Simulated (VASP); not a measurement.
# AlCl2 with PBE + D3: from relaxation to properties, part 2 of 3

What structure does AlCl2 take at this level, and what are its properties? The cell is generated by rule, not measured, and may not be a known phase. Left out of this account: 2 further runs (elastic: elastic constants of a metal on too coarse a mesh; relaxation: a spoilt try).

VASP 6.6.1; PBE with D3; plane waves and PAW (Al, Cl); invented cell.

Still holding for the runs below: This run has no spin polarisation. Its electron count is odd, so without a moment it is a metal by construction. The k-mesh is coarse for a metal.

So far. Step 2 (Full relaxation (PBE + D3)): It ends with a largest force of 0.006 eV/Å and a pressure of 0.03 GPa. The relaxed cell has a = 4.679, c = 3.375 Å (conventional setting).

## (3) Second relaxation

The basis stayed that of the start cell while the cell moved. A rerun from the cell reached resets it; the error of the finite cutoff stays. The mesh changes with the cell too.

Input file INCAR:

```
SYSTEM = AlCl2
PREC = Accurate
ENCUT = 400
EDIFF = 1E-06
NELM = 100
ISMEAR = 0
SIGMA = 0.05
LREAL = .FALSE.
ALGO = Normal
GGA = PE
IVDW = 11
LORBIT = 11
LWAVE = .FALSE.
LCHARG = .FALSE.
IBRION = 2
NSW = 60
ISIF = 3
EDIFFG = -0.01
```

Input file POSCAR:

```
AlCl2
1.0
    4.6786175515      0.0000000000      0.0000000000
    0.0000000000      4.6786175515      0.0000000000
    0.0000000000      0.0000000000      3.3745644723
Al Cl
1 2
Direct
    0.0000000000      0.0000000000      0.4708600667
    0.5000000000      0.0000000000      0.3871048017
    0.0000000000      0.5000000000      0.3871048017
```

Input file KPOINTS:

```
Automatic mesh
0
Gamma
4 4 6
0 0 0
```

Potentials, in the order of the species: Al and Cl (PBE family, release 64).

The run is started by

```
$ mpirun -np 1 vasp_std
```

The log of the run:

```text
[... set-up lines as in an earlier step ...]
 entering main loop
       N       E                     dE             d eps       ncg     rms          rms(c)
DAV:   1     0.886891503282E+02    0.88689E+02   -0.60858E+03   576   0.934E+02
DAV:   2    -0.272255905946E+01   -0.91412E+02   -0.85400E+02   824   0.188E+02
DAV:   3    -0.990589839235E+01   -0.71833E+01   -0.71441E+01   712   0.633E+01
DAV:   4    -0.100118416380E+02   -0.10594E+00   -0.10586E+00   740   0.913E+00
DAV:   5    -0.100143714572E+02   -0.25298E-02   -0.25294E-02   720   0.139E+00    0.839E+00
DAV:   6    -0.968132439305E+01    0.33305E+00   -0.58489E-01   672   0.480E+00    0.499E+00
DAV:   7    -0.964718985041E+01    0.34135E-01   -0.20446E-01   676   0.279E+00    0.144E+00
DAV:   8    -0.964557487470E+01    0.16150E-02   -0.22945E-02   680   0.104E+00    0.149E-01
DAV:   9    -0.964558037032E+01   -0.54956E-05   -0.16577E-03   704   0.297E-01    0.687E-02
DAV:  10    -0.964559564207E+01   -0.15272E-04   -0.93099E-05   712   0.764E-02    0.231E-02
DAV:  11    -0.964561616149E+01   -0.20519E-04   -0.32472E-05   640   0.453E-02    0.114E-02
DAV:  12    -0.964561720110E+01   -0.10396E-05   -0.30106E-06   688   0.129E-02    0.237E-03
DAV:  13    -0.964561704549E+01    0.15561E-06   -0.11125E-07   388   0.283E-03
   1 F= -.10037214E+02 E0= -.10035676E+02  d E =-.100372E+02
 curvature:   0.00 expect dE= 0.000E+00 dE for cont linesearch  0.000E+00
 trial: gam= 0.00000 g(F)=  0.208E-03 g(S)=  0.582E-02 ort = 0.000E+00 (trialstep = 0.100E+01)
 search vector abs. value=  0.603E-02
 bond charge predicted
       N       E                     dE             d eps       ncg     rms          rms(c)
DAV:   1    -0.968048931280E+01   -0.34872E-01   -0.49309E-01   616   0.527E+00    0.997E-01
DAV:   2    -0.965767766167E+01    0.22812E-01   -0.49200E-02   620   0.155E+00    0.264E-01
DAV:   3    -0.965560537333E+01    0.20723E-02   -0.10039E-02   588   0.654E-01    0.227E-01
DAV:   4    -0.965552126764E+01    0.84106E-04   -0.14549E-04   680   0.101E-01    0.163E-01
DAV:   5    -0.965541871885E+01    0.10255E-03   -0.21160E-04   656   0.105E-01    0.150E-02
DAV:   6    -0.965541896320E+01   -0.24435E-06   -0.76266E-06   656   0.225E-02
   2 F= -.10040568E+02 E0= -.10039010E+02  d E =-.335409E-02
[... from here on, the cycles between the ionic steps are left out ...]
   3 F= -.10040617E+02 E0= -.10039084E+02  d E =-.340253E-02
   4 F= -.10042152E+02 E0= -.10040643E+02  d E =-.153483E-02
   5 F= -.10043344E+02 E0= -.10041894E+02  d E =-.272725E-02
   6 F= -.10043355E+02 E0= -.10041910E+02  d E =-.273775E-02
   7 F= -.10044066E+02 E0= -.10042652E+02  d E =-.711423E-03
   8 F= -.10045953E+02 E0= -.10044628E+02  d E =-.259852E-02
   9 F= -.10048718E+02 E0= -.10047517E+02  d E =-.536341E-02
  10 F= -.10050773E+02 E0= -.10049641E+02  d E =-.741833E-02
  11 F= -.10050998E+02 E0= -.10049837E+02  d E =-.224980E-03
  12 F= -.10051158E+02 E0= -.10050011E+02  d E =-.384630E-03
 curvature:  -1.93 expect dE=-0.128E-03 dE for cont linesearch -0.952E-08
 trial: gam= 0.15647 g(F)=  0.167E-05 g(S)=  0.646E-04 ort =-0.395E-05 (trialstep = 0.147E+01)
 search vector abs. value=  0.142E-03
 bond charge predicted
       N       E                     dE             d eps       ncg     rms          rms(c)
DAV:   1    -0.967339095862E+01   -0.11840E-02   -0.16628E-02   592   0.905E-01    0.109E-01
DAV:   2    -0.967310438316E+01    0.28658E-03   -0.93594E-04   660   0.235E-01    0.405E-02
DAV:   3    -0.967304601330E+01    0.58370E-04   -0.15689E-04   620   0.818E-02    0.246E-02
DAV:   4    -0.967303843709E+01    0.75762E-05   -0.68192E-06   716   0.196E-02    0.132E-02
DAV:   5    -0.967303525810E+01    0.31790E-05   -0.44058E-06   640   0.139E-02    0.262E-03
DAV:   6    -0.967303519536E+01    0.62740E-07   -0.18072E-07   304   0.375E-03
  13 F= -.10051232E+02 E0= -.10050090E+02  d E =-.743897E-04
 trial-energy change:   -0.000074  1 .order   -0.000075   -0.000096   -0.000054
 step:   3.3478(harm=  3.3478)  dis= 0.00277  next Energy=   -10.051267 (dE=-0.110E-03)
 reached required accuracy - stopping structural energy minimisation
```

Run time: 1.7 min. Hardware: 1 MPI rank of AMD EPYC 7R43, shared host; peak memory 0.13 GiB.

OUTCAR, selected parts (step 3):

```text
  LATTYP: Found a simple tetragonal cell.
 ALAT       =     4.6786175515
 C/A-ratio  =     0.7212738454

The static configuration has the point symmetry C_4v.

 Found     24 irreducible k-points:

   k-points           NKPTS =     24   k-points in BZ     NKDIM =     24   number of bands    NBANDS=     12

   dimension x,y,z NGX =    32 NGY =   32 NGZ =   24
   dimension x,y,z NGXF=    64 NGYF=   64 NGZF=   48

   ENCUT  =  400.0 eV  29.40 Ry    5.42 a.u.   7.63  7.63  5.50*2*pi/ulx,y,z

   NELECT =      17.0000    total number of electrons

 Edisp (eV)   -0.37895

 E-fermi :   2.7104

 k-point     1 :       0.0000    0.0000    0.0000
  band No.  band energies     occupation
    ...
      5      -0.3189      2.00000
      6      -0.2252      2.00000
      7      -0.2252      2.00000
      8      -0.2086      2.00000
      9       0.5014      2.00000
     10       7.1962      0.00000
     11       8.3162      0.00000
     12       9.5598      0.00000

 k-point     2 :       0.2500    0.0000    0.0000
  band No.  band energies     occupation
    ...
      5      -0.8258      2.00000
      6      -0.5680      2.00000
      7      -0.1944      2.00000
      8       0.3875      2.00000
      9       1.3507      2.00000
     10       7.7512      0.00000
     11       8.9898      0.00000
     12       9.1212      0.00000

 Edisp (eV)   -0.37820

  Total       0.01737     0.01737     0.02521     0.00000     0.00000    -0.00000
  in kB       0.36369     0.36369     0.52807     0.00000     0.00000    -0.00000
  external pressure =        0.42 kB  Pullay stress =        0.00 kB

  energy-cutoff  :      400.00
  volume of cell :       76.50
      direct lattice vectors                 reciprocal lattice vectors
     4.722997077  0.000000000 -0.000000000     0.211729964  0.000000000 -0.000000000
     0.000000000  4.722997077  0.000000000     0.000000000  0.211729964  0.000000000
     0.000000000  0.000000000  3.429387745     0.000000000  0.000000000  0.291597240

 POSITION                                       TOTAL-FORCE (eV/Angst)
 -----------------------------------------------------------------------------------
      0.00000      0.00000      1.43881        -0.000000      0.000000     -0.003729
      2.36150      0.00000      1.41551         0.000000     -0.000000      0.001864
      4.72300      2.36150      1.41551         0.000000     -0.000000      0.001864
 -----------------------------------------------------------------------------------
    total drift:                                0.000000     -0.000000     -0.001327

  FREE ENERGIE OF THE ION-ELECTRON SYSTEM (eV)
  ---------------------------------------------------
  free  energy   TOTEN  =       -10.0512319400 eV

  energy  without entropy=      -10.0489485922  energy(sigma->0) =      -10.05009027

 total charge
# of ion       s       p       d       tot
------------------------------------------
    1        0.433   0.241   0.000   0.674
    2        1.605   3.531   0.000   5.135
    3        1.605   3.531   0.000   5.135
--------------------------------------------------
tot          3.642   7.303   0.000  10.945

[... 2 parts as in an earlier step ...]

[... 7 further parts left out ...]
```

CONTCAR:

```
AlCl2
   1.00000000000000
     4.7229970767546474    0.0000000000000000   -0.0000000000000000
     0.0000000000000000    4.7229970767546474    0.0000000000000000
     0.0000000000000000    0.0000000000000000    3.4293877446182224
  Al              Cl
     1     2
Direct
     0.0000000000000000    0.0000000000000000    0.4195541883063243
     0.5000000000000000    0.0000000000000000    0.4127577408968349
     1.0000000000000000    0.5000000000000000    0.4127577408968349
```

The steps of the relaxation:

| step | energy less that of the first step (eV) | largest force (eV/Å) | pressure (GPa) | volume (Å³) |
| --- | --- | --- | --- | --- |
| 1 | 0.0000 | 0.0536 | 0.75 | 73.87 |
| 2 | -0.0034 | 0.0806 | 0.08 | 75.11 |
| 3 | -0.0034 | 0.0849 | -0.03 | 75.32 |
| 4 | -0.0049 | 0.0792 | -0.05 | 75.69 |
| 5 | -0.0061 | 0.0698 | -0.06 | 76.36 |
| 6 | -0.0061 | 0.0692 | -0.05 | 76.43 |
| 7 | -0.0069 | 0.0652 | -0.04 | 76.43 |
| 8 | -0.0087 | 0.0546 | -0.02 | 76.46 |
| 9 | -0.0115 | 0.0359 | -0.01 | 76.51 |
| 10 | -0.0136 | 0.0083 | -0.15 | 76.61 |
| 11 | -0.0138 | 0.0021 | 0.22 | 76.21 |
| 12 | -0.0139 | 0.0048 | 0.07 | 76.37 |
| 13 | -0.0140 | 0.0037 | 0.04 | 76.50 |

| conventional cell, symmetrised | before | after | change |
| --- | --- | --- | --- |
| a (Å) | 4.679 | 4.723 | +0.9 % |
| b (Å) | 4.679 | 4.723 | +0.9 % |
| c (Å) | 3.375 | 3.429 | +1.6 % |
| volume (Å³/atom) | 24.62 | 25.50 | +3.6 % |

The atoms that moved most (Å, as changes of fractional coordinates times the final cell):

| atom | dx | dy | dz | length |
| --- | --- | --- | --- | --- |
| Al1 | 0.000 | 0.000 | -0.176 | 0.176 |
| Cl2 | 0.000 | 0.000 | 0.088 | 0.088 |
| Cl3 | 0.000 | 0.000 | 0.088 | 0.088 |

The relaxed structure:

```cif
data_structure
_symmetry_space_group_name_H-M 'P 1'
_symmetry_Int_Tables_number 1
_cell_length_a 4.7230
_cell_length_b 4.7230
_cell_length_c 3.4294
_cell_angle_alpha 90.000
_cell_angle_beta 90.000
_cell_angle_gamma 90.000
_cell_volume 76.50
loop_
_atom_site_label
_atom_site_type_symbol
_atom_site_fract_x
_atom_site_fract_y
_atom_site_fract_z
_atom_site_occupancy
Al1 Al 0.00000 0.00000 0.41955 1
Cl2 Cl 0.50000 0.00000 0.41276 1
Cl3 Cl 0.00000 0.50000 0.41276 1
```

This step gave:

- irreducible k-points: 24
- Fermi energy: 2.710 eV
- pressure: 0.04185 GPa
- SCF cycles over all ionic steps: 89

It ends with a largest force of 0.004 eV/Å and a pressure of 0.04 GPa.

## (4) Single point with fields (PBE + D3)

The relaxed cell gets a fresh self-consistent run, on a basis set for its own volume, to fix the density and to check the remaining stress.

Changes to INCAR since step 3:

```diff
@@ -13,6 +13,5 @@
 LWAVE = .FALSE.
-LCHARG = .FALSE.
-IBRION = 2
-NSW = 60
-ISIF = 3
-EDIFFG = -0.01
+LCHARG = .TRUE.
+ISIF = 2
+LELF = .TRUE.
+LVHAR = .TRUE.
```

Input file POSCAR:

```
AlCl2
1.0
    4.7229970768      0.0000000000      0.0000000000
    0.0000000000      4.7229970768      0.0000000000
    0.0000000000      0.0000000000      3.4293877446
Al Cl
1 2
Direct
    0.0000000000      0.0000000000      0.4195541883
    0.5000000000      0.0000000000      0.4127577409
    0.0000000000      0.5000000000      0.4127577409
```

KPOINTS is that of step 3.

The run is started by

```
$ mpirun -np 1 vasp_std
```

The log of the run:

```text
[... set-up lines as in an earlier step ...]
 entering main loop
       N       E                     dE             d eps       ncg     rms          rms(c)
DAV:   1     0.910919425576E+02    0.91092E+02   -0.59854E+03   576   0.927E+02
DAV:   2    -0.272314610950E+01   -0.93815E+02   -0.89018E+02   848   0.188E+02
DAV:   3    -0.995662654395E+01   -0.72335E+01   -0.71866E+01   700   0.617E+01
DAV:   4    -0.100606597025E+02   -0.10403E+00   -0.10391E+00   744   0.907E+00
DAV:   5    -0.100631771727E+02   -0.25175E-02   -0.25170E-02   712   0.138E+00    0.818E+00
DAV:   6    -0.971471890156E+01    0.34846E+00   -0.61367E-01   656   0.486E+00    0.493E+00
DAV:   7    -0.967595300746E+01    0.38766E-01   -0.21239E-01   660   0.281E+00    0.143E+00
DAV:   8    -0.967392172034E+01    0.20313E-02   -0.22503E-02   728   0.103E+00    0.171E-01
DAV:   9    -0.967392152679E+01    0.19355E-06   -0.16084E-03   688   0.294E-01    0.740E-02
DAV:  10    -0.967393829487E+01   -0.16768E-04   -0.86025E-05   732   0.737E-02    0.258E-02
DAV:  11    -0.967396144226E+01   -0.23147E-04   -0.37001E-05   656   0.474E-02    0.109E-02
DAV:  12    -0.967396250506E+01   -0.10628E-05   -0.29953E-06   672   0.129E-02    0.237E-03
DAV:  13    -0.967396240114E+01    0.10393E-06   -0.17676E-07   420   0.352E-03
   1 F= -.10052159E+02 E0= -.10051017E+02  d E =-.228340E-02
```

The job ended after 20 s (1 MPI rank; peak memory 0.14 GiB).

Parts of OUTCAR (step 4):

```text
  LATTYP: Found a simple tetragonal cell.
 ALAT       =     4.7229970768
 C/A-ratio  =     0.7261041429

The static configuration has the point symmetry C_4v.

 Found     24 irreducible k-points:

   ENCUT  =  400.0 eV  29.40 Ry    5.42 a.u.   7.70  7.70  5.59*2*pi/ulx,y,z

   NELECT =      17.0000    total number of electrons

 E-fermi :   2.7103

 k-point     1 :       0.0000    0.0000    0.0000
  band No.  band energies     occupation
    ...
      5      -0.3188      2.00000
      6      -0.2252      2.00000
      7      -0.2252      2.00000
      8      -0.2086      2.00000
      9       0.5015      2.00000
     10       7.1963      0.00000
     11       8.3161      0.00000
     12       9.5599      0.00000

 k-point     2 :       0.2500    0.0000    0.0000
  band No.  band energies     occupation
    ...
      5      -0.8257      2.00000
      6      -0.5680      2.00000
      7      -0.1945      2.00000
      8       0.3875      2.00000
      9       1.3506      2.00000
     10       7.7512      0.00000
     11       8.9900      0.00000
     12       9.1210      0.00000

 Edisp (eV)   -0.37820

  Total       0.01111     0.01111     0.01838     0.00000     0.00000    -0.00000
  in kB       0.23260     0.23260     0.38497     0.00000     0.00000    -0.00000
  external pressure =        0.28 kB  Pullay stress =        0.00 kB

  energy-cutoff  :      400.00
  volume of cell :       76.50
      direct lattice vectors                 reciprocal lattice vectors
     4.722997077  0.000000000  0.000000000     0.211729964  0.000000000  0.000000000
     0.000000000  4.722997077  0.000000000     0.000000000  0.211729964  0.000000000
     0.000000000  0.000000000  3.429387745     0.000000000  0.000000000  0.291597240

 POSITION                                       TOTAL-FORCE (eV/Angst)
 -----------------------------------------------------------------------------------
      0.00000      0.00000      1.43881        -0.000000      0.000000     -0.003917
      2.36150      0.00000      1.41551        -0.000000     -0.000000      0.001958
      0.00000      2.36150      1.41551         0.000000      0.000000      0.001958
 -----------------------------------------------------------------------------------
    total drift:                                0.000000      0.000000     -0.000694

  FREE ENERGIE OF THE ION-ELECTRON SYSTEM (eV)
  ---------------------------------------------------
  free  energy   TOTEN  =       -10.0521591458 eV

  energy  without entropy=      -10.0498757413  energy(sigma->0) =      -10.05101744

 total charge
# of ion       s       p       d       tot
------------------------------------------
    1        0.433   0.241   0.000   0.674
    2        1.605   3.531   0.000   5.136
    3        1.605   3.531   0.000   5.136
--------------------------------------------------
tot          3.642   7.303   0.000  10.946

[... 4 parts as in an earlier step ...]

[... 6 further parts left out ...]
```

Numbers from this step:

| Quantity | Value |
| --- | --- |
| SCF cycles | 13 |
| pressure | 0.02834 GPa |

Valence electrons inside each PAW sphere by angular momentum. Sphere charges, by row:

| atom | s (e) | p (e) | d (e) | tot (e) |
| --- | --- | --- | --- | --- |
| Al1 | 0.433 | 0.241 | 0 | 0.674 |
| Cl2 | 1.605 | 3.531 | 0 | 5.136 |
| Cl3 | 1.605 | 3.531 | 0 | 5.136 |

Valence density in the ab plane at fractional z = 0.413, with atoms of Al and Cl within 0.2 Å of it. It is the smooth field of the valence electrons, not physical close to the nuclei.

Ten even steps from '0' (0.0 e/Å³) to '9' (1.6 e/Å³), each cell a mean:
```
00114897962100
00112589741110
11101234310011
32100001000012
75310000000146
99510000000379
39720000001497
79620000000389
97410000000258
43100000000124
21100122110011
11111467531111
00113799952100
00124973973100
```
Columns run along a (4.7 Å), rows up along b (4.7 Å). Atoms in or near the plane, at fractional coordinates: Al at (0.00, 0.00), Cl at (0.50, 0.00), Cl at (0.00, 0.50).

ELF in the ab plane at fractional z = 0.413, with atoms of Al and Cl within 0.2 Å of it. It is the smooth field of the valence electrons, not physical close to the nuclei.

Values, 14 rows by 14 columns, each cell a mean:
```
0.08 0.19 0.47 0.62 0.77 0.82 0.71 0.62 0.77 0.82 0.71 0.57 0.36 0.11
0.41 0.33 0.32 0.39 0.65 0.83 0.87 0.87 0.86 0.78 0.53 0.35 0.32 0.36
0.64 0.49 0.26 0.16 0.37 0.70 0.85 0.88 0.81 0.58 0.24 0.18 0.35 0.57
0.75 0.66 0.42 0.13 0.09 0.31 0.62 0.70 0.51 0.19 0.08 0.24 0.53 0.71
0.82 0.82 0.73 0.42 0.10 0.06 0.16 0.23 0.11 0.05 0.19 0.58 0.78 0.82
0.69 0.82 0.86 0.73 0.30 0.05 0.02 0.03 0.02 0.11 0.51 0.81 0.86 0.77
0.41 0.76 0.89 0.83 0.51 0.11 0.01 0.00 0.03 0.23 0.70 0.88 0.87 0.62
0.57 0.80 0.88 0.80 0.41 0.07 0.01 0.01 0.02 0.16 0.62 0.85 0.87 0.71
0.80 0.83 0.80 0.56 0.16 0.04 0.07 0.11 0.05 0.06 0.31 0.70 0.83 0.82
0.79 0.74 0.56 0.22 0.07 0.16 0.41 0.51 0.30 0.10 0.09 0.37 0.65 0.77
0.68 0.54 0.29 0.11 0.22 0.56 0.80 0.83 0.73 0.42 0.13 0.16 0.39 0.62
0.54 0.40 0.29 0.29 0.56 0.80 0.88 0.89 0.86 0.73 0.42 0.26 0.32 0.47
0.19 0.23 0.40 0.54 0.74 0.83 0.80 0.76 0.82 0.82 0.66 0.49 0.33 0.19
0.03 0.19 0.54 0.68 0.79 0.80 0.57 0.41 0.69 0.82 0.75 0.64 0.41 0.08
```
Columns run along a (4.7 Å), rows up along b (4.7 Å). Atoms in or near the plane, at fractional coordinates: Al at (0.00, 0.00), Cl at (0.50, 0.00), Cl at (0.00, 0.50).

Electrostatic potential energy in the ab plane at fractional z = 0.413, with atoms of Al and Cl within 0.2 Å of it. With pseudopotentials it is smooth inside the atoms' cores, unlike the true potential.

Ten even steps from '0' (-97 eV) to '9' (5 eV), each cell a mean:
```
13788510279862
56899854689976
88999998999998
89999999999999
67999999999987
14899999999962
01699999999840
02799999999951
46899999999985
88999999999998
89999999999998
77899876899987
25798621479863
02788400168851
```
Columns run along a (4.7 Å; values clipped at the 3rd and 97th percentile), rows up along b (4.7 Å). Atoms in or near the plane, at fractional coordinates: Al at (0.00, 0.00), Cl at (0.50, 0.00), Cl at (0.00, 0.50).

In this run the pressure is 0.03 GPa, small enough to go on.

(Part 2 of 3 ends here.)

[Lines on the potential files, build, host, timing and source positions are cut from VASP's logs without a mark.]

[Logs are printed without paths, hosts, clocks, repeated set-up lines and the standing remarks that a program may print on its own settings, such as how far it seeks lower states.]

[Hosts, paths, dates, database ids (printed as entryN), source tags and the programs' standing remarks are cut or masked in the printed files.]

[A measured line is paired with the nearest computed mode of its activity, which favours agreement.]

[In band tables of VASP the shares of atoms and orbitals are scaled to a sum of 1 inside the atoms' spheres.]
